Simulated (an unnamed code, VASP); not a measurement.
# Cross-check of PtS2 between VASP and the unnamed code

One calculation is typed for both programs; each brings its own data sets. How far apart do they land? The cell is generated by rule, not measured, and may not be a known phase. The cell is taken from a series of runs on this material, whose earlier steps may have relaxed, scaled, displaced or heated it; both programs get it as it stands.

Main program and level: unnamed code; plane waves, with VASP 6.6.1 beside it; PBE.

### Step 1. Set-up

Symmetry: P4_2/mnm, No. 136, tetragonal system. The conventional cell has a = 5.743 Å, b = 5.743 Å, c = 3.705 Å, α = 90.00°, β = 90.00°, γ = 90.00°. Nearest to Pt lie 6 S at 2.44 to 2.48 Å. S has 3 Pt at 2.44 to 2.48 Å nearest. Farther neighbours and most contacts between anions are not listed.

Coordinates:

```cif
data_structure
_symmetry_space_group_name_H-M 'P 1'
_symmetry_Int_Tables_number 1
_cell_length_a 5.7435
_cell_length_b 5.7435
_cell_length_c 3.7045
_cell_angle_alpha 90.000
_cell_angle_beta 90.000
_cell_angle_gamma 90.000
_cell_volume 122.20
loop_
_atom_site_label
_atom_site_type_symbol
_atom_site_fract_x
_atom_site_fract_y
_atom_site_fract_z
_atom_site_occupancy
Pt1 Pt 0.00000 0.00000 0.00000 1
Pt2 Pt 0.50000 0.50000 0.50000 1
S3 S 0.30500 0.30500 0.00000 1
S4 S 0.69500 0.69500 0.00000 1
S5 S 0.80500 0.19500 0.50000 1
S6 S 0.19500 0.80500 0.50000 1
```

### Step 2. The unnamed code: single point, PBE, pair 1

The unnamed code runs on its default PAW (the set named soft_2) files.

A single point takes one fixed geometry, so differences don't come from the geometry; what else differs is listed under the comparison.

Contents of input.yaml:

```yaml
crystal:
  lattice:
    - [5.74345, 0.0, 0.0]
    - [0.0, 5.74345, 0.0]
    - [0.0, 0.0, 3.70453]
  atoms:
    - { symbol: Pt, position: [0.0, 0.0, 0.0] }
    - { symbol: Pt, position: [0.5, 0.5, 0.5] }
    - { symbol: S, position: [0.305, 0.305, 0.0] }
    - { symbol: S, position: [0.695, 0.695, 0.0] }
    - { symbol: S, position: [0.805, 0.195, 0.5] }
    - { symbol: S, position: [0.195, 0.805, 0.5] }
kpoints:
  mp_grid: { grid: [4, 4, 6] }
hamiltonian:
  xc: pbe
scf:
  occupations: { method: gaussian, width: 0.1 }
output:
  forces: true
  stress: true
  eigenvalues: true
```

Command:

```bash
dft run input.yaml --threads 8 --pin off --max-ram 14336MiB --backend cpu --events-out ev --progress --plain --runs-dir out
```

Numbers of over 12 decimals in the logs are rounded to 6 here.

What it wrote:

```text
Engine: dft, aarch64-unknown-linux-gnu
Pseudopotentials: kind: paw
Pseudopotential: Pt, paw, valence charge 18, recommended cutoff 420 eV (normal), Pt.paw
Pseudopotential: S, paw, valence charge 6, recommended cutoff 420 eV (normal), S.paw
Functional definition: PBE
  parameter kappa = 0.804
  parameter beta = 0.066725
  exchange = pbe_x(kappa = kappa, mu = beta*pi^2/3)
  correlation = pbe_c(beta = beta)
Crystal: 6 atoms, lattice volume = 122.202 Å³
Basis set: ecut = 420 eV, 2425 PW (Γ), exchange–correlation on 80×80×50 points (8 copies of the dense FFT grid, shifted against one another)
Bands: 36, of which v1, the nominal top of the filled ones, is band 30 counted from 1 (29 counted from 0)
Symmetry: 16 space group operations
Space group: P42/mnm (ITA 136), of the structure as read, at distance tolerance 5.0e-5 Å
k-points: 24 of 96
Non-local potential: Pt, projectors of the file, l = 0: 3, l = 1: 2, l = 2: 2, l = 3: 1
Non-local potential: S, projectors of the file, l = 0: 2, l = 1: 2, l = 2: 2
PAW form: soft (Blöchl's): semilocal exchange-correlation on the pseudo side does not see the compensation charge
PAW one-centre angular grid: Pt, 590 points (default); XC on 64 Gauss nodes
PAW one-centre angular grid: S, 110 points (default); XC on 64 Gauss nodes
Initial density: superposition of atomic densities (neutral atoms: chi_scale 0, normalization atom), corrected by the library's trained network
Initial wavefunctions: pseudopotential atomic-orbital guess
Functional: x = pbe(κ = 0.804, μ = 0.219515), c = pbe(β = 0.066725)
SCF iter   1: F=—  HF=-28654.179743 eV  |F-HF|=—  |Δ(HF+E_count)|=         —  Δρ=6.01e-3  dr2=4.95e-2  ethr=1.77e-3  ⟨swp⟩=6.3  Hψ=3488  notcnv=0
preconditioner: auto → LDOS  [metal: Δε(μ)=0.022 eV  Ē_g=7.833 eV  σ=0.100 eV  W_gap=0.12  n_scr=30 (ndim 8)  ℏωp=22.3 eV  f_vac=0.012  D(μ)=10.49/eV (n_scr^D=128)  β→1.0]
SCF iter   2: F=—  HF=-28654.176462 eV  |F-HF|=—  |Δ(HF+E_count)|=   3.28e-3  Δρ=3.44e-3  dr2=1.15e-2  ethr=8.25e-5  ⟨swp⟩=2.7  Hψ=1731  notcnv=0
SCF iter   3: F=—  HF=-28654.174307 eV  |F-HF|=—  |Δ(HF+E_count)|=   2.16e-3  Δρ=1.72e-3  dr2=6.71e-3  ethr=1.91e-5  ⟨swp⟩=2.0  Hψ=1274  notcnv=0
SCF iter   4: F=—  HF=-28654.173501 eV  |F-HF|=—  |Δ(HF+E_count)|=   8.06e-4  Δρ=8.95e-4  dr2=1.79e-3  ethr=1.12e-5  ⟨swp⟩=1.3  Hψ=1001  notcnv=0
SCF iter   5: F=—  HF=-28654.173205 eV  |F-HF|=—  |Δ(HF+E_count)|=   2.96e-4  Δρ=1.99e-4  dr2=7.66e-5  ethr=2.98e-6  ⟨swp⟩=1.0  Hψ=861  notcnv=0
SCF iter   6: F=—  HF=-28654.173302 eV  |F-HF|=—  |Δ(HF+E_count)|=   9.63e-5  Δρ=3.62e-5  dr2=2.13e-6  ethr=1.28e-7  ⟨swp⟩=2.3  Hψ=1319  notcnv=0
SCF iter   7: F=-28654.173302 eV  HF=-28654.173302 eV  |F-HF|=2.43e-8  |Δ(HF+E_count)|=   7.33e-7  Δρ=6.13e-6  dr2=3.27e-8  ethr=1.67e-10  ⟨swp⟩=6.0  Hψ=3905  notcnv=0
SCF 1 converged in 7 iterations: F = -28654.173302 eV  dr2 = 3.27e-8
  greatest PAW one-centre occupation: 1.000 electrons in one spin orbital (limit 2), on the Pt atom at site 1 (counted from 0), in its partial waves of l = 0
SCF converged after 7 iterations
Free energy (F): -28654.173302 eV
Harris-Foulkes:  -28654.173302 eV  (|F-HF|=2.43e-8)
Internal energy: -28654.121450 eV  (E = F + TS)
E sigma→0 (E₀):  -28654.147376 eV
Entropy (-TS):   -0.051852 eV (-8.642 meV/atom)
Fermi energy:    8.833310 eV
--- Per-component energies (eV) ---
  E_band       = -725.775612
  E_kinetic    = 1688.937822
  E_local      = -5982.148188  (includes V_loc(G=0)·N_el)
  E_nonlocal   = 512.260316
  E_hartree    = 2298.844592
  E_xc         = -906.033739
  E_vxc        = -947.541983  (∫ρ·V_xc dr)
  E_paw        = -21307.614008  (= ΣΔE_a)
  E_vpaw       = -594.973758  (= ΣTr[D̂ρ^β])
  E_aug_tail   = 0.000406  (compensation charges beyond the density's cutoff)
  E_ewald      = -4958.368651
  E_smearing   = -0.051852  (= −TS)
  E_closure    = 0.000000  (closes the sum)
  Σ components = -28654.173302   (vs F -28654.173302, Δ=0.00e0)
--- Forces (eV/Å), atoms counted from 1 ---
  atom   1  Pt     0.00000000    -0.00000000     0.00000000
  atom   2  Pt     0.00000000     0.00000000     0.00000000
  atom   3  S      0.22320010     0.22320010     0.00000000
  atom   4  S     -0.22320010    -0.22320010     0.00000000
  atom   5  S      0.22320010    -0.22320010     0.00000000
  atom   6  S     -0.22320010     0.22320010     0.00000000
  max |Σ_I F_I| component: 1.11e-16 eV/Å
--- Stress (GPa, compression-positive) ---
       -6.842373       0.000000       0.000000
        0.000000      -6.842373       0.000000
        0.000000       0.000000      -3.001910
  P = ⅓ Tr σ = -5.5622 GPa (-55.622 kbar)
--- Band table (eV; the first three rows and the last of 24) ---
  k-point 0: bands = [... 26 lower, 7.9281, 8.4578, 8.6075, 8.6075, 9.1785, 11.2066, 11.2298, 11.2298, ... 2 higher]
  k-point 1: bands = [... 26 lower, 8.2576, 8.3724, 8.6552, 8.6552, 8.8214, 10.5406, 10.5406, 10.8990, ... 2 higher]
  k-point 2: bands = [... 26 lower, 8.1550, 8.1833, 8.6962, 8.6962, 8.8335, 9.7291, 10.0959, 10.0959, ... 2 higher]
  k-point 23: bands = [... 26 lower, 8.3612, 8.3612, 8.6212, 8.6212, 9.7861, 9.7861, 10.1115, 10.1115, ... 2 higher]
```

Elapsed: 0.79 s, on 8 threads of Arm Neoverse V2, shared host.

In the SCF lines HF is the Harris–Foulkes energy and dr2 the Hartree energy of the density residual, in eV; the loop may stop once dr2 is under the threshold and the program's other checks hold. Hψ counts applications of the Hamiltonian.

The run ends at a pressure of -5.56 GPa, with forces up to 0.32 eV/Å.

### Step 3. VASP: single point, PBE, pair 1

The same cell, functional, mesh and smearing now go to VASP, with its own data sets.

Lines of VASP's logs that name or quote its potential files are left out.

Contents of INCAR:

```
SYSTEM = PtS2
PREC = Accurate
ENCUT = 500
EDIFF = 1E-06
NELM = 120
ISMEAR = 0
SIGMA = 0.1
LREAL = .FALSE.
ALGO = Normal
GGA = PE
NBANDS = 28
LASPH = .TRUE.
LORBIT = 11
LWAVE = .FALSE.
LCHARG = .FALSE.
ISIF = 2
GGA_COMPAT = .FALSE.
KPAR = 2
```

Contents of POSCAR:

```
PtS2
1.0
    5.7434500000      0.0000000000      0.0000000000
    0.0000000000      5.7434500000      0.0000000000
    0.0000000000      0.0000000000      3.7045300000
Pt S
2 4
Direct
    0.0000000000      0.0000000000      0.0000000000
    0.5000000000      0.5000000000      0.5000000000
    0.3050000000      0.3050000000      0.0000000000
    0.6950000000      0.6950000000      0.0000000000
    0.8050000000      0.1950000000      0.5000000000
    0.1950000000      0.8050000000      0.5000000000
```

Contents of KPOINTS:

```
Automatic mesh
0
Gamma
4 4 6
0 0 0
```

The projector-augmented-wave data sets are Pt and S (PBE family, release 64).

Command:

```bash
mpirun -np 2 vasp_std
```

What it wrote:

```text
[banner, memory and clock lines left out]
running    2 mpi-ranks, on    1 nodes
 distrk:  each k-point on    1 cores,    2 groups
 distr:  one band on    1 cores,    1 groups

 POSCAR found type information on POSCAR PtS
 POSCAR found :  2 types and       6 ions
 LDA part: xc-table for (Slater+PW92), standard interpolation
 POSCAR, INCAR and KPOINTS ok, starting setup
 FFT: planning ... GRIDC
 FFT: planning ... GRID_SOFT
 FFT: planning ... GRID
 WAVECAR not read
 entering main loop
       N       E                     dE             d eps       ncg     rms          rms(c)
DAV:   1     0.247459958918E+03    0.24746E+03   -0.19945E+04  1344   0.136E+03
DAV:   2    -0.159635044551E+02   -0.26342E+03   -0.25641E+03  1688   0.259E+02
DAV:   3    -0.317236500284E+02   -0.15760E+02   -0.15406E+02  1564   0.646E+01
DAV:   4    -0.320540840751E+02   -0.33043E+00   -0.32931E+00  1656   0.104E+01
DAV:   5    -0.320609769698E+02   -0.68929E-02   -0.68914E-02  1588   0.154E+00    0.217E+01
DAV:   6    -0.300979235982E+02    0.19631E+01   -0.30041E+01  1448   0.383E+01    0.213E+01
DAV:   7    -0.285687535575E+02    0.15292E+01   -0.51032E+00  1420   0.182E+01    0.893E+00
DAV:   8    -0.285779334219E+02   -0.91799E-02   -0.79290E-01  1448   0.457E+00    0.276E+00
DAV:   9    -0.285487304444E+02    0.29203E-01   -0.10866E-01  1504   0.259E+00    0.102E+00
DAV:  10    -0.285490275097E+02   -0.29707E-03   -0.12140E-02  1480   0.698E-01    0.322E-01
DAV:  11    -0.285482478101E+02    0.77970E-03   -0.32568E-03  1480   0.412E-01    0.148E-01
DAV:  12    -0.285482781921E+02   -0.30382E-04   -0.49096E-04  1504   0.130E-01    0.198E-02
DAV:  13    -0.285482724418E+02    0.57503E-05   -0.16207E-05  1524   0.211E-02    0.100E-02
DAV:  14    -0.285482732677E+02   -0.82588E-06   -0.53414E-06  1440   0.122E-02
   1 F= -.28548273E+02 E0= -.28522286E+02  d E =-.519746E-01
```

From OUTCAR (step 3):

```text
ion  position               nearest neighbor table
   1  0.000  0.000  0.000-   5 2.44   6 2.44   5 2.44   6 2.44   3 2.48   4 2.48
   2  0.500  0.500  0.500-   3 2.44   4 2.44   3 2.44   4 2.44   5 2.48   6 2.48
   3  0.305  0.305  0.000-   2 2.44   2 2.44   1 2.48
   4  0.695  0.695  0.000-   2 2.44   2 2.44   1 2.48
   5  0.805  0.195  0.500-   1 2.44   1 2.44   2 2.48
   6  0.195  0.805  0.500-   1 2.44   1 2.44   2 2.48

  LATTYP: Found a simple tetragonal cell.
 ALAT       =     5.7434500000
 C/A-ratio  =     0.6450008270

 Subroutine GETGRP returns: Found 16 space group operations
 (whereof  8 operations were pure point group operations)

The static configuration has the point symmetry D_2h.
 The point group associated with its full space group is D_4h.

 Found     24 irreducible k-points:

   k-points           NKPTS =     24   k-points in BZ     NKDIM =     24   number of bands    NBANDS=     28

   dimension x,y,z NGX =    42 NGY =   42 NGZ =   28
   dimension x,y,z NGXF=    84 NGYF=   84 NGZF=   56

   ENCUT  =  500.0 eV  36.75 Ry    6.06 a.u.  10.47 10.47  6.75*2*pi/ulx,y,z

   NELECT =      44.0000    total number of electrons

 k-points in reciprocal lattice and weights: Automatic mesh
   0.00000000  0.00000000  0.00000000       0.010
   0.25000000  0.00000000  0.00000000       0.042
   0.50000000  0.00000000  0.00000000       0.021
   0.25000000  0.25000000  0.00000000       0.042
   0.50000000  0.25000000  0.00000000       0.042
   0.50000000  0.50000000  0.00000000       0.010
   0.00000000  0.00000000  0.16666667       0.021
   0.25000000  0.00000000  0.16666667       0.083
   0.50000000  0.00000000  0.16666667       0.042
[...]
0.50000000  0.25000000  0.50000000       0.042
   0.50000000  0.50000000  0.50000000       0.010

 average (electrostatic) potential at core
       1 -69.6494       2 -69.6494       3 -86.7467       4 -86.7467       5 -86.7467
       6 -86.7467

 E-fermi :   5.0196

 k-point     1 :       0.0000    0.0000    0.0000
  band No.  band energies     occupation
    ...
     18       3.6199      2.00000
     19       4.1280      2.00000
     20       4.6438      2.00000
     21       4.8003      1.99807
     22       4.8003      1.99807
     23       5.3652      0.00000
     24       7.3931      0.00000
     25       7.4170      0.00000
     26       7.4170      0.00000
     27       9.3946      0.00000
    ...

 k-point     2 :       0.2500    0.0000    0.0000
  band No.  band energies     occupation
    ...
     17       2.8655      2.00000
     18       3.6377      2.00000
     19       4.0804      2.00000
     20       4.2539      2.00000
     21       4.5668      2.00000
     22       5.0770      0.41701
     23       5.5860      0.00000
     24       7.1684      0.00000
     25       7.2873      0.00000
     26       7.7129      0.00000
    ...

 k-point     3 :       0.5000    0.0000    0.0000
  band No.  band energies     occupation
    ...
     18       3.6402      2.00000
     19       3.8874      2.00000
     20       3.8874      2.00000
     21       4.6105      2.00000
     22       4.6105      2.00000
     23       6.9356      0.00000
     24       6.9356      0.00000
     25       7.0666      0.00000
     26       7.0666      0.00000
     27      10.4403      0.00000
    ...

  Total       -5.3779992     -5.3779992     -2.5372795     -0.0000000      0.0000000      0.0000000
  in kB      -70.5102911    -70.5102911    -33.2659618     -0.0000000      0.0000000      0.0000000
  external PRESSURE =     -58.0955147 kB  Pullay stress =       0.0000000 kB

  energy-cutoff  :      500.00
  volume of cell :      122.20
      direct lattice vectors                 reciprocal lattice vectors
     5.743450000  0.000000000  0.000000000     0.174111379  0.000000000  0.000000000
     0.000000000  5.743450000  0.000000000     0.000000000  0.174111379  0.000000000
     0.000000000  0.000000000  3.704530000     0.000000000  0.000000000  0.269939776

 POSITION                                       TOTAL-FORCE (eV/Angst)
 -----------------------------------------------------------------------------------
      0.00000      0.00000      0.00000         0.000000      0.000000      0.000000
      2.87173      2.87173      1.85227         0.000000      0.000000      0.000000
      1.75175      1.75175      0.00000         0.229965      0.229965      0.000000
      3.99170      3.99170      0.00000        -0.229965     -0.229965     -0.000000
      4.62348      1.11997      1.85227         0.229965     -0.229965     -0.000000
      1.11997      4.62348      1.85227        -0.229965      0.229965      0.000000
 -----------------------------------------------------------------------------------
    total drift:                               -0.000000     -0.000000     -0.000000

  FREE ENERGIE OF THE ION-ELECTRON SYSTEM (eV)
  ---------------------------------------------------
  free  energy   TOTEN  =       -28.5482732677 eV

  energy  without entropy=      -28.4962986802  energy(sigma->0) =      -28.52228597

 total charge
# of ion       s       p       d       tot
------------------------------------------
    1        0.624   0.616   7.945   9.186
    2        0.624   0.616   7.945   9.186
    3        1.362   2.228   0.000   3.591
    4        1.362   2.228   0.000   3.591
    5        1.362   2.228   0.000   3.591
    6        1.362   2.228   0.000   3.591
--------------------------------------------------
tot          6.698  10.146  15.891  32.734

[... 3 further parts left out ...]
```

The run ends at a pressure of -5.81 GPa, with forces up to 0.33 eV/Å.

### Step 4. Comparison

Known differences besides the potentials themselves: the data sets hold 60 valence electrons in the unnamed code (on its default PAW (the set named soft_2) files) and 44 in VASP; the cutoff is 420 eV in the unnamed code and 500 eV in VASP. Total energies have different zeros and are not compared.

The two programs side by side:

```csv
quantity,unnamed code,VASP,difference
pressure (GPa),-5.56,-5.81,+0.25
```

Forces (eV/Å; atoms numbered as in POSCAR):

```csv
atom,"unnamed code x, y, z","VASP x, y, z"
Pt1,"0.000, 0.000, 0.000","0.000, 0.000, 0.000"
Pt2,"0.000, 0.000, 0.000","0.000, 0.000, 0.000"
S3,"0.223, 0.223, 0.000","0.230, 0.230, 0.000"
S4,"-0.223, -0.223, 0.000","-0.230, -0.230, 0.000"
S5,"0.223, -0.223, 0.000","0.230, -0.230, 0.000"
S6,"-0.223, 0.223, 0.000","-0.230, 0.230, 0.000"
```

The forces differ by 4.5 meV/Å r.m.s., which is 2.9 % of the r.m.s. force of 0.153 eV/Å (both taken over all components).

### Step 5. VASP: single point, PBE, pair 2

With cell and atoms fixed, the geometry can't cause a difference; cores, projectors, grids and the points listed under the comparison can. The cell compared in this pair holds 113.53 Å³, against 122.20 Å³ for the pair before.

INCAR, as its differences from that of step 3:

```diff
@@ -5,4 +5,4 @@
 NELM = 120
-ISMEAR = 0
-SIGMA = 0.1
+ISMEAR = 1
+SIGMA = 0.15
 LREAL = .FALSE.
```

Contents of POSCAR:

```
PtS2
1.0
    5.4509941254      0.0000000000      0.0000000000
    0.0000000000      5.4509941254      0.0000000000
    0.0000000000      0.0000000000      3.8209341452
Pt S
2 4
Direct
    0.0000000000      0.0000000000      0.0000000000
    0.5000000000      0.5000000000      0.5000000000
    0.3151596351      0.3047819790      0.0000000000
    0.6848403649      0.6952180210      0.0000000000
    0.8047819790      0.1848403649      0.5000000000
    0.1952180210      0.8151596351      0.5000000000
```

Contents of KPOINTS:

```
Automatic mesh
0
Gamma
6 6 8
0 0 0
```

Command:

```bash
mpirun -np 2 vasp_std
```

What it wrote:

```text
[... set-up lines as in an earlier step ...]
 entering main loop
       N       E                     dE             d eps       ncg     rms          rms(c)
DAV:   1     0.252639511726E+03    0.25264E+03   -0.20281E+04  3104   0.137E+03
DAV:   2    -0.162695917198E+02   -0.26891E+03   -0.26193E+03  3788   0.268E+02
DAV:   3    -0.320045540559E+02   -0.15735E+02   -0.15331E+02  3660   0.648E+01
DAV:   4    -0.323421401112E+02   -0.33759E+00   -0.33667E+00  3688   0.106E+01
[...]
DAV:  12    -0.288419476562E+02    0.11946E-04   -0.18839E-04  3400   0.106E-01    0.126E-02
DAV:  13    -0.288419465446E+02    0.11117E-05   -0.96787E-06  3464   0.207E-02    0.457E-03
DAV:  14    -0.288419466774E+02   -0.13284E-06   -0.91029E-07  1824   0.588E-03
   1 F= -.28841947E+02 E0= -.28841744E+02  d E =-.607272E-03
```

Hardware: 2 MPI ranks of AMD EPYC 7R43 (Zen 3), shared host.

OUTCAR, selected parts (step 5):

```text
  Total       -0.2024485     -0.2024485     -0.3289756      0.0000002      0.0000000      0.0000000
  in kB       -2.8569595     -2.8569595     -4.6425143      0.0000027      0.0000000      0.0000000
  external PRESSURE =      -3.4521445 kB  Pullay stress =       0.0000000 kB

 POSITION                                       TOTAL-FORCE (eV/Angst)
 -----------------------------------------------------------------------------------
      0.00000      0.00000      0.00000         0.000000      0.000000      0.000000
      2.72550      2.72550      1.91047         0.000000      0.000000      0.000000
      1.71793      1.66136      0.00000         0.082611     -0.067312      0.000000
      3.73306      3.78963      0.00000        -0.082611      0.067312     -0.000000
      4.38686      1.00756      1.91047        -0.067312     -0.082611      0.000000
      1.06413      4.44343      1.91047         0.067312      0.082611      0.000000
 -----------------------------------------------------------------------------------
    total drift:                                0.000000     -0.000000     -0.000000

  FREE ENERGIE OF THE ION-ELECTRON SYSTEM (eV)
  ---------------------------------------------------
  free  energy   TOTEN  =       -28.8419466774 eV

  energy  without entropy=      -28.8413394055  energy(sigma->0) =      -28.84174425

[... 3 further parts left out ...]
[key lines of the parts left out:]
E-fermi :   5.9938
```

The run ends at a pressure of -0.35 GPa, with forces up to 0.11 eV/Å.

(Part 1 of 2 ends here.)

[Lines on the potential files, build, host, timing and source positions are cut from VASP's logs without a mark.]

[Logs are printed without paths, hosts, clocks, repeated set-up lines and the standing remarks that a program may print on its own settings, such as how far it seeks lower states.]

[Hosts, paths, dates, database ids (printed as entryN), source tags and the programs' standing remarks are cut or masked in the printed files.]

[VASP runs that did not converge can be left out without a line of their own.]
